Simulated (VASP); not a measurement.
# ZnIr (P-6m2) in VASP: electric field gradients with PBEsol

Aim: the electric field gradients of ZnIr with PBEsol.

All numbers are computed with VASP 6.6.1; they aren't measurements. Logs are shortened: lines on timing, memory, paths and dates and some standing lists are left out, and cuts for length are marked.

### 1 The cell of the first run

The structure is hexagonal, space group P-6m2 (No. 187). Conventional cell: a = 2.521 Å, b = 2.521 Å, c = 3.790 Å, α = 90.00°, β = 90.00°, γ = 120.00°. Zn (site symmetry -6m2) has 6 Ir at 2.39 Å and 6 Zn at 2.52 Å within 3.2 Å. Ir (site symmetry -6m2) has 6 Zn at 2.39 Å and 6 Ir at 2.52 Å within 3.2 Å.

### 2 Electric field gradients, PBEsol (10.43 Å³/atom)

Contents of INCAR:

```
  ALGO = Normal
  EDIFF = 1E-8
  ENCUT = 420
  GGA = PS
  GGA_COMPAT = False
  ISIF = 2
  ISMEAR = -1
  LASPH = True
  LCHARG = False
  LEFG = True
  LREAL = False
  LWAVE = False
  NBANDS = 22
  NELM = 120
  PREC = Accurate
  SIGMA = 0.05
```

Contents of KPOINTS:

```
k-points
0
Gamma
  15 15 9
```

Contents of POSCAR:

```
ZnIr
1.0
    2.5208168525      0.0000000000      0.0000000000
   -1.2604084263      2.1830914326      0.0000000000
    0.0000000000      0.0000000000      3.7903802020
Zn Ir
1 1
Direct
    0.6666666667      0.3333333333      0.5000000000
    0.0000000000      0.0000000000      0.0000000000
```

Potentials or basis: VASP PAW PBE potentials, release 64 (Zn, Ir_sv_GW).

Started as:

```sh
$ cat potpaw_PBE.64/Zn/POTCAR potpaw_PBE.64/Ir_sv_GW/POTCAR > POTCAR
$ mpirun -np 1 vasp_std > vasp.out
```

OUTCAR:

```text
EDIFF = 1E-8
   ENCUT = 420
   GGA = PS
   ISIF = 2
   ISMEAR = -1
   LASPH = True
   LREAL = False
   NELM = 120
   PREC = Accurate

 ion  position               nearest neighbor table
   1  0.667  0.333  0.500-   2 2.39   2 2.39   2 2.39   2 2.39   2 2.39   2 2.39
   2  0.000  0.000  0.000-   1 2.39   1 2.39   1 2.39   1 2.39   1 2.39   1 2.39

  LATTYP: Found a hexagonal cell.
 ALAT       =     2.5208168525
 C/A-ratio  =     1.5036317288

  Lattice vectors:

 A1 = (   2.5208168525,   0.0000000000,   0.0000000000)
 A2 = (  -1.2604084263,   2.1830914326,   0.0000000000)
 A3 = (   0.0000000000,   0.0000000000,   3.7903802020)

Analysis of symmetry for initial positions (statically):
=====================================================================
 Subroutine PRICEL returns:
 Original cell was already a primitive cell.

 Routine SETGRP: Setting up the symmetry group for a
 hexagonal supercell.

 Subroutine GETGRP returns: Found 12 space group operations
 (whereof 12 operations were pure point group operations)
 out of a pool of 24 trial point group operations.

The static configuration has the point symmetry D_3h.

Analysis of symmetry for dynamics (positions and initial velocities):
=====================================================================
 Subroutine PRICEL returns:
 Original cell was already a primitive cell.

 Routine SETGRP: Setting up the symmetry group for a
 hexagonal supercell.

 Subroutine GETGRP returns: Found 12 space group operations
 (whereof 12 operations were pure point group operations)
 out of a pool of 24 trial point group operations.

The dynamic configuration has the point symmetry D_3h.

 Subroutine INISYM returns: Found 12 space group operations
 (whereof 12 operations are pure point group operations),
 and found     1 'primitive' translations

----------------------------------------------------------------------------------------

                                     Primitive cell

  volume of cell :      20.8591

  direct lattice vectors                    reciprocal lattice vectors
     2.520816852  0.000000000  0.000000000     0.396696808  0.229033009  0.000000000
    -1.260408426  2.183091433  0.000000000     0.000000000  0.458066018  0.000000000
     0.000000000  0.000000000  3.790380202     0.000000000  0.000000000  0.263825776

  length of vectors
     2.520816852  2.520816853  3.790380202     0.458066018  0.458066018  0.263825776

  position of ions in fractional coordinates (direct lattice)
     0.666666667  0.333333333  0.500000000
     0.000000000  0.000000000  0.000000000

  ion indices of the primitive-cell ions
   primitive index   ion index
                 1           1
                 2           2

----------------------------------------------------------------------------------------

 KPOINTS: k-points

Automatic generation of k-mesh.
 Grid dimensions read from file:
 generate k-points for:   15   15    9

 Generating k-lattice:

  Cartesian coordinates                     Fractional coordinates (reciprocal lattice)
     0.026446454  0.015268867  0.000000000     0.066666667  0.000000000  0.000000000
     0.000000000  0.030537735  0.000000000     0.000000000  0.066666667  0.000000000
     0.000000000  0.000000000  0.029313975     0.000000000  0.000000000  0.111111111

  Length of vectors
     0.030537735  0.030537735  0.029313975

  Shift w.r.t. Gamma in fractional coordinates (k-lattice)
     0.000000000  0.000000000  0.000000000

 Subroutine IBZKPT returns following result:
 ===========================================

 Found    135 irreducible k-points:

 Following reciprocal coordinates:
            Coordinates               Weight
  0.000000  0.000000  0.000000      1.000000
  0.066667 -0.000000  0.000000      6.000000
  0.133333  0.000000  0.000000      6.000000
  0.200000 -0.000000  0.000000      6.000000
  0.266667  0.000000  0.000000      6.000000
  0.333333 -0.000000  0.000000      6.000000
[... 16 lines left out ...]
  0.333333  0.200000  0.000000     12.000000
  0.400000  0.200000  0.000000      6.000000
 [... further k-points ...]
   k-points           NKPTS =    135   k-points in BZ     NKDIM =    135   number of bands    NBANDS=     22
   number of dos      NEDOS =    301   number of ions     NIONS =      2
   total plane-waves  NPLWV =   9072
   dimension x,y,z NGX =    18 NGY =   18 NGZ =   28
   dimension x,y,z NGXF=    36 NGYF=   36 NGZF=   56
   ions per type =               1   1
   NGX,Y,Z   is equivalent  to a cutoff of  11.87, 11.87, 12.28 a.u.
   NGXF,Y,Z  is equivalent  to a cutoff of  23.74, 23.74, 24.56 a.u.
 SYSTEM =  unknown system
   PREC   = accura    normal or accurate (medium, high low for compatibility)
   ISTART =      0    job   : 0-new  1-cont  2-samecut
   ICHARG =      2    charge: 1-file 2-atom 10-const
   ISPIN  =      1    spin polarized calculation?
   LNONCOLLINEAR =      F non collinear calculations
   LSORBIT =      F    spin-orbit coupling
   LASPH  =      T    aspherical Exc in radial PAW
   ENCUT  =  420.0 eV  30.87 Ry    5.56 a.u.   4.21  4.21  6.33*2*pi/ulx,y,z
   NELM   =    120;   NELMIN=  2; NELMDL= -5     # of ELM steps
   EDIFF  = 0.1E-07   stopping-criterion for ELM
   LREAL  =      F    real-space projection
   EDIFFG = 0.1E-06   stopping-criterion for IOM
   NSW    =      0    number of steps for IOM
   IBRION =     -1    ionic relax: 0-MD 1-quasi-New 2-CG
   NFREE  =      0    steps in history (QN), initial steepest desc. (CG)
   ISIF   =      2    stress and relaxation
   ISYM   =      2    0-nonsym 1-usesym 2-fastsym
   POTIM  = 0.5000    time-step for ionic-motion
   TEBEG  =    0.0;   TEEND  =   0.0 temperature during run
   PSTRESS=    0.0 pullay stress
   NELECT =      29.0000    total number of electrons
   NUPDOWN=      -1.0000    fix difference up-down
   EMIN   =  10.00;   EMAX   =-10.00  energy-range for DOS
   EFERMI =   0.00;   METHOD = LEGACY
   ISMEAR =    -1;   SIGMA  =   0.05  broadening in eV -4-tet -1-fermi 0-gaus
   EFERMI_NEDOS =   21; number of points for ismear=-14 and -15
   IALGO  =     38    algorithm
   IMIX   =      4    mixing-type and parameters
     AMIX     =   0.40;   BMIX     =  1.00
     AMIX_MAG =   1.60;   BMIX_MAG =  1.00
  volume/ion in A,a.u.               =      10.43        70.38
  Fermi-wavevector in a.u.,A,eV,Ry     =   1.827155  3.452823 45.423010  3.338497
  Thomas-Fermi vector in A             =   2.882316
   LORBIT       =      0    0 simple, 1 ext, 2 COOP (PROOUT), +10 PAW based schemes
   GGA     = PS    functional components
   LHFCALC =     F    Hartree Fock is set to
   AEXX    =    0.0000 exact exchange contribution
   IVDW    =     0    specifies the selected vdW correction
   LEPSILON=     F    determine dielectric tensor
   LRPA    =     F    only Hartree local field effects (RPA)
 non-spin polarized calculation
  energy-cutoff  :      420.00
  volume of cell :       20.86
 maximum number of plane-waves:       420
 NGX is ok and might be reduce to    18
   NGX =  9   NGY =  9   NGZ = 13

 number of electron      28.9999993 magnetization

 Free energy of the ion-electron system (eV)
  ---------------------------------------------------
  ext. energy  EPLUGINS =         0.00000000
  ---------------------------------------------------
  free energy    TOTEN  =       -10.28518694 eV

  energy without entropy =      -10.27562927  energy(sigma->0) =      -10.28040810

 E-fermi :  12.0127     XC(G=0): -15.3477

 val. band max:       12.0087649577   @ k =   0.2667   0.0667   0.2222
 cond. band min:      12.0243154718   @ k =   0.4000   0.1333   0.4444
 fundamental gap:      0.0155505141
 Fermi energy:        12.0126941748

 k-point     1 :       0.0000    0.0000    0.0000
  band No.  band energies     occupation
      1     -80.5472      2.00000
      2     -37.4508      2.00000
      3     -36.9996      2.00000
      4     -36.9996      2.00000
      5      -1.4669      2.00000
      6       1.8646      2.00000
[... 14 lines left out ...]
     21      33.2924      0.00000
     22      34.3914      0.00000

 k-point     2 :       0.0667   -0.0000    0.0000
  band No.  band energies     occupation
      1     -80.5418      2.00000
      2     -37.4424      2.00000
      3     -37.0602      2.00000
      4     -37.0139      2.00000
      5      -1.2828      2.00000
      6       1.9706      2.00000
[... 14 lines left out ...]
     21      33.4072      0.00000
     22      34.0896      0.00000
[... 523 lines left out ...]
     21      28.1678      0.00000
     22      30.5744      0.00000

 k-point    24 :       0.4000    0.2000    0.0000
  band No.  band energies     occupation
      1     -80.4125      2.00000
      2     -38.1624      2.00000
      3     -37.6067      2.00000
      4     -37.2364      2.00000
      5       2.5418      2.00000
      6       2.6242      2.00000
[... 14 lines left out ...]
     21      28.5000      0.00000
     22      29.6929      0.00000

 [... further k-points ...]
[... 5 lines left out ...]
  --------------------------------------------------------------------------------------
  -------------------------------------------------------------------------------------
  Total       16.3029200     16.3029200     16.5121389     -0.0000000      0.0000000      0.0000000
  in kB     1252.2181299   1252.2181299   1268.2881155     -0.0000000      0.0000000      0.0000000
  external PRESSURE =    1257.5747918 kB  Pullay stress =       0.0000000 kB

 VOLUME and BASIS-vectors are now :
 -----------------------------------------------------------------------------
  energy-cutoff  :      420.00
  volume of cell :       20.86
      direct lattice vectors                 reciprocal lattice vectors
     2.520816852  0.000000000  0.000000000     0.396696808  0.229033009  0.000000000
    -1.260408426  2.183091433  0.000000000     0.000000000  0.458066018  0.000000000
     0.000000000  0.000000000  3.790380202     0.000000000  0.000000000  0.263825776

 POSITION                                       TOTAL-FORCE (eV/Angst)
 -----------------------------------------------------------------------------------
      1.26041      0.72770      1.89519        -0.000000      0.000000      0.000000
      0.00000      0.00000      0.00000         0.000000     -0.000000      0.000000
 -----------------------------------------------------------------------------------
    total drift:                                0.000000     -0.000000      0.000000

  FREE ENERGIE OF THE ION-ELECTRON SYSTEM (eV)
  ---------------------------------------------------
  free  energy   TOTEN  =       -10.2851869361 eV

  energy  without entropy=      -10.2756292691  energy(sigma->0) =      -10.28040810

 Electric field gradients (V/A^2)
---------------------------------------------------------------------
 ion       V_xx      V_yy      V_zz      V_xy      V_xz      V_yz
---------------------------------------------------------------------
   1      44.692    44.697   -89.389     0.004    -0.000    -0.000
   2    -117.174  -117.174   234.349     0.000    -0.000    -0.000
---------------------------------------------------------------------

 Electric field gradients after diagonalization (V/A^2)
 (convention: |V_zz| > |V_xx| > |V_yy|)
----------------------------------------------------------------------
 ion       V_xx      V_yy      V_zz     asymmetry (V_yy - V_xx)/ V_zz
----------------------------------------------------------------------
   1      44.699    44.690   -89.389       0.000
   2    -117.174  -117.174   234.349       0.000
----------------------------------------------------------------------

           NMR quadrupolar parameters

 Cq : quadrupolar parameter    Cq=e*Q*V_zz/h
 eta: asymmetry parameters     (V_yy - V_xx)/ V_zz
 Q  : nuclear electric quadrupole moment in mb (millibarn)
----------------------------------------------------------------------
 ion       Cq(MHz)       eta       Q (mb)
----------------------------------------------------------------------
   1      -0.216       0.000       1.000
   2       0.567       0.000       1.000
----------------------------------------------------------------------
```

It took 53 s on 1 thread of Intel Xeon 6975P-C (Granite Rapids), shared host; peak memory 0.17 GiB.

Results:

| Item | Value |
| --- | --- |
| Free energy | -10.2852 eV |
| Pressure | 125.8 GPa |
| Band gap on the k mesh | zero (an odd number of electrons rules out a gap without spin polarisation) |
| Largest electric field gradient by atom | Zn -89.4; Ir +234.3 V/Å² |

Stress tensor (GPa, compression positive):
```
125.22   0.00   0.00
  0.00 125.22   0.00
  0.00   0.00 126.83
```

Levels at points of the mesh, in eV from the Fermi level:
```tsv
k point	band 11	band 12	band 13	band 14	band 15	band 16	band 17	band 18
(0.00, 0.00, 0.00)	-6.56	-4.03	-4.03	-1.42	-0.01	-0.01	7.96	14.37
```

Electric field gradients, principal values (V/Å²):
| atom | least | middle | greatest (by size) |
| --- | --- | --- | --- |
| 1 Zn | 44.690 | 44.699 | -89.389 |
| 2 Ir | -117.174 | -117.174 | 234.349 |

Caveat: the cell stands under pressure; without QUAD_EFG the Cq values of the log hold for a quadrupole moment of 1 mb, not for the nuclei; the PAW data sets were made with another functional, which shifts forces and pressure a little; spin-orbit coupling is left out, which moves the levels of the heavy elements.
